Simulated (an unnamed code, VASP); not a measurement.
# Zr2CO2 (twisted Zr2CO2 MXene bilayer, 38.21 deg): VASP beside the unnamed code, part 2 of 2

One calculation is typed for both programs; each brings its own data sets. How far apart do they land? The cell is taken from a series of runs on this material, whose earlier steps may have relaxed, scaled, displaced or heated it; both programs get it as it stands.

VASP 6.6.1 and the unnamed code.

So far: The starting structure; the unnamed code: single point, revPBE with D4.

## (3) VASP: single point, revPBE with D4

Level of this step: revPBE with D4; plane waves and PAW (C, Zr_sv, O) (VASP).

The same cell, functional, mesh and smearing now go to VASP, with its own data sets.

Lines of VASP's logs that name or quote its potential files are left out.

INCAR

```
SYSTEM = Zr2CO2
PREC = Accurate
ENCUT = 520
EDIFF = 1E-06
NELM = 120
ISMEAR = -1
SIGMA = 0.025
LREAL = Auto
ALGO = Normal
GGA = RE
IVDW = 13
NBANDS = 336
LASPH = .TRUE.
LORBIT = 11
LWAVE = .FALSE.
LCHARG = .FALSE.
ISIF = 2
GGA_COMPAT = .FALSE.
EFERMI = MIDGAP
KPAR = 4
```

POSCAR

```
Zr2CO2
1.0
    8.7574000000      0.0000000000      0.0000000000
   -4.3787000000      7.5841300000      0.0000000000
    0.0000000000      0.0000000000     26.0800000000
C Zr O
14 28 28
Direct
    0.0018900000      0.0013300000      0.3569700000
    0.1417900000      0.4285100000      0.3561200000
    0.2895100000      0.8605900000      0.3560800000
    0.4288500000      0.2873400000      0.3565700000
    0.5719300000      0.7150300000      0.3564100000
    0.7130300000      0.1423600000      0.3568400000
    0.8559500000      0.5709200000      0.3570600000
    0.7407800000      0.7412300000      0.6433900000
    0.5982100000      0.0293000000      0.6434300000
    0.3112700000      0.5984400000      0.6431700000
    0.4541400000      0.3129100000      0.6434700000
    0.1670700000      0.8821000000      0.6434400000
    0.8824600000      0.4544800000      0.6429100000
    0.0264000000      0.1719100000      0.6429800000
    0.1896700000      0.2387300000      0.4090500000
    0.2376900000      0.0465400000      0.3042500000
    0.3345100000      0.6678300000      0.4087400000
    0.3818800000      0.4752600000      0.3035500000
    0.4764500000      0.0956700000      0.4083500000
    0.5231000000      0.9072700000      0.3045700000
    0.6192900000      0.5236000000      0.4089000000
    0.6671300000      0.3336400000      0.3037500000
    0.7617600000      0.9536600000      0.4098000000
    0.8096500000      0.7637600000      0.3034500000
    0.9081500000      0.3836600000      0.4090000000
    0.9521900000      0.1901200000      0.3037600000
    0.0477800000      0.8060300000      0.4092700000
    0.0948700000      0.6183100000      0.3034100000
    0.5024900000      0.5507100000      0.6949200000
    0.5501900000      0.7879500000      0.5907200000
    0.3587700000      0.8392800000      0.6966200000
    0.4068500000      0.0742200000      0.5916200000
    0.0717900000      0.4078500000      0.6959500000
    0.1221400000      0.6460800000      0.5907900000
    0.2176900000      0.1260200000      0.6959100000
    0.2626700000      0.3591400000      0.5910400000
    0.9296200000      0.6930200000      0.6963900000
    0.9766800000      0.9307600000      0.5911500000
    0.6475900000      0.2655400000      0.6963500000
    0.6943900000      0.5055400000      0.5900800000
    0.7876900000      0.9780200000      0.6953900000
    0.8347700000      0.2168600000      0.5914300000
    0.2370600000      0.0487500000      0.4441200000
    0.1888800000      0.2380200000      0.2674800000
    0.3804200000      0.4754200000      0.4446200000
    0.3337800000      0.6661300000      0.2682600000
    0.5238700000      0.9040000000      0.4450400000
    0.4762400000      0.0969000000      0.2673100000
    0.6665800000      0.3327900000      0.4451900000
    0.6191600000      0.5247500000      0.2679700000
    0.8092500000      0.7602800000      0.4445600000
    0.7624000000      0.9530800000      0.2692300000
    0.9516600000      0.1903000000      0.4447600000
    0.9032500000      0.3817500000      0.2685000000
    0.0943900000      0.6196900000      0.4448400000
    0.0504700000      0.8116100000      0.2680200000
    0.5473800000      0.7889300000      0.7317800000
    0.5032200000      0.5513100000      0.5549500000
    0.4049000000      0.0742300000      0.7319000000
    0.3584800000      0.8375900000      0.5552200000
    0.1209800000      0.6436500000      0.7316400000
    0.0736700000      0.4078700000      0.5544500000
    0.2644800000      0.3600200000      0.7324900000
    0.2158600000      0.1214200000      0.5551800000
    0.9798500000      0.9322600000      0.7313000000
    0.9275600000      0.6917600000      0.5552700000
    0.6897400000      0.5042800000      0.7321900000
    0.6455300000      0.2662000000      0.5554900000
    0.8363800000      0.2175600000      0.7322200000
    0.7863100000      0.9792700000      0.5545400000
```

KPOINTS

```
Automatic mesh
0
Gamma
3 3 1
0 0 0
```

PAW data sets: C, Zr_sv and O (PBE family, release 64).

Run with:

```bash
$ mpirun -np 8 vasp_std
```

Numbers of over 12 decimals in the logs are rounded to 6 here.

What it wrote:

```text
[banner, memory and clock lines left out]
running    8 mpi-ranks, on    1 nodes
[...]
|                                                                             |
|           W    W    AA    RRRRR   N    N  II  N    N   GGGG   !!!           |
|           W    W   A  A   R    R  NN   N  II  NN   N  G    G  !!!           |
|           W    W  A    A  R    R  N N  N  II  N N  N  G       !!!           |
|           W WW W  AAAAAA  RRRRR   N  N N  II  N  N N  G  GGG   !            |
|           WW  WW  A    A  R   R   N   NN  II  N   NN  G    G                |
|           W    W  A    A  R    R  N    N  II  N    N   GGGG   !!!           |
|                                                                             |
|     For optimal performance we recommend to set                             |
|       NCORE = 2 up to number-of-cores-per-socket                            |
|     NCORE specifies how many cores store one orbital (NPAR=cpu/NCORE).      |
|     This setting can greatly improve the performance of VASP for DFT.       |
[...]
|                                                                             |
|     You enforced a specific xc type in the INCAR file but a different       |
|     [... a line on the potential file left out ...]
|     I HOPE YOU KNOW WHAT YOU ARE DOING!                                     |
|                                                                             |

 LDA part: xc-table for (Slater+PW92), standard interpolation
 POSCAR, INCAR and KPOINTS ok, starting setup
[...]
entering main loop
       N       E                     dE             d eps       ncg     rms          rms(c)
DAV:   1     0.649955854933E+04    0.64996E+04   -0.28848E+05  3520   0.155E+03
DAV:   2    -0.169653672751E+02   -0.65165E+04   -0.63290E+04  4080   0.462E+02
DAV:   3    -0.695661711013E+03   -0.67870E+03   -0.67071E+03  4288   0.137E+02
DAV:   4    -0.764249979799E+03   -0.68588E+02   -0.68503E+02  5928   0.372E+01
[...]
DAV:  25    -0.638308225685E+03   -0.39602E-05   -0.28280E-07  2352   0.619E-04    0.240E-04
DAV:  26    -0.638308227145E+03   -0.14597E-05   -0.14078E-07  2248   0.432E-04    0.152E-04
DAV:  27    -0.638308227933E+03   -0.78787E-06   -0.71344E-08  2288   0.308E-04
   1 F= -.66030111E+03 E0= -.66030111E+03  d E =-.477598E-09
```

From OUTCAR (step 3):

```text
 POSITION                                       TOTAL-FORCE (eV/Angst)
 -----------------------------------------------------------------------------------
      0.01073      0.01009      9.30978        -0.183489     -0.117255     -0.288155
     -0.63460      3.24988      9.28761         0.000944      0.122515      0.126005
     -1.23291      6.52683      9.28657        -0.198892     -0.340991      0.135564
      2.49744      2.17922      9.29935         0.073644     -0.115302     -0.131809
      1.87772      5.42288      9.29517        -0.068581     -0.037790      0.047239
      5.62094      1.07968      9.30639         0.052954      0.098482     -0.138818
      4.99601      4.32993      9.31212         0.232484      0.106487     -0.255123
      3.24168      5.62158     16.77961        -0.109468      0.098239      0.002751
      5.11047      0.22222     16.78065         0.062769     -0.173239      0.144331
      0.10553      4.53865     16.77387        -0.000943      0.004279     -0.067730
      2.60695      2.37315     16.78170        -0.006912      0.011018      0.056351
     -2.39935      6.68996     16.78092        -0.007124      0.139427      0.004991
      5.73802      3.44684     16.76709        -0.008726      0.075573      0.389080
     -0.52155      1.30379     16.76892        -0.006771     -0.268388      0.140774
[...]
-----------------------------------------------------------------------------------
    total drift:                                0.020636     -0.010738     -0.000952

  FREE ENERGIE OF THE ION-ELECTRON SYSTEM (eV)
  ---------------------------------------------------
  free  energy   TOTEN  =      -660.3011139994 eV

  energy  without entropy=     -660.3011139989  energy(sigma->0) =     -660.30111400
```

## (4) Side by side

Known differences besides the potentials themselves: the cutoff is 420 eV in the unnamed code and 520 eV in VASP (PREC = Accurate, projectors in real space); the unnamed code makes its cores anew for this functional, VASP keeps those of its PBE data sets. Total energies have different zeros and are not compared.

Both answers:

| quantity | unnamed code | VASP | difference |
| --- | --- | --- | --- |
| gap on the k mesh (eV) | 1.055 | 1.053 | +0.002 |

Forces on 10 of the 70 atoms, those with the largest forces and the largest differences (eV/Å; atoms numbered as in POSCAR):

| atom | unnamed code x, y, z | VASP x, y, z |
| --- | --- | --- |
| Zr19 | -0.054, 0.254, 1.008 | -0.054, 0.254, 1.004 |
| Zr27 | -0.514, 0.586, 0.595 | -0.517, 0.591, 0.588 |
| Zr29 | -0.305, -0.062, 0.976 | -0.309, -0.062, 0.971 |
| Zr32 | -0.118, 0.166, -0.893 | -0.119, 0.167, -0.888 |
| Zr38 | 0.261, 0.231, -0.892 | 0.261, 0.232, -0.888 |
| Zr41 | -0.129, 0.044, 0.925 | -0.130, 0.044, 0.922 |
| Zr42 | -0.019, 0.150, -1.060 | -0.018, 0.150, -1.056 |
| O55 | 0.256, 0.026, -0.099 | 0.259, 0.026, -0.075 |
| O66 | 0.163, 0.222, 0.122 | 0.166, 0.226, 0.099 |
| O69 | -0.061, -0.070, -0.308 | -0.058, -0.073, -0.285 |

The forces differ by 8.2 meV/Å r.m.s., which is 2.6 % of the r.m.s. force of 0.319 eV/Å (both taken over all components). A gap on the mesh is an upper bound, since the band edges may lie between its points. Where the cell holds vacuum, a pressure given here is an average over it and none of the material.

## (5) Outcome

- r.m.s. force difference (single point, revPBE with D4): 2.6 % of the r.m.s. force

What this shows: The r.m.s. force difference is 2.6 % of the r.m.s. force (single point, revPBE with D4), within the 3 % picked in this series as the mark of a large difference. Such differences can come from data sets, numerical settings and the points named under the comparisons, not from the functional's error against experiment.

[Lines on the potential files, build, host, timing and source positions are cut from VASP's logs without a mark.]

[Logs are printed without paths, hosts, clocks, repeated set-up lines and the standing remarks that a program may print on its own settings, such as how far it seeks lower states.]

[Hosts, paths, dates, database ids (printed as entryN), source tags and the programs' standing remarks are cut or masked in the printed files.]

[VASP runs that did not converge can be left out without a line of their own.]
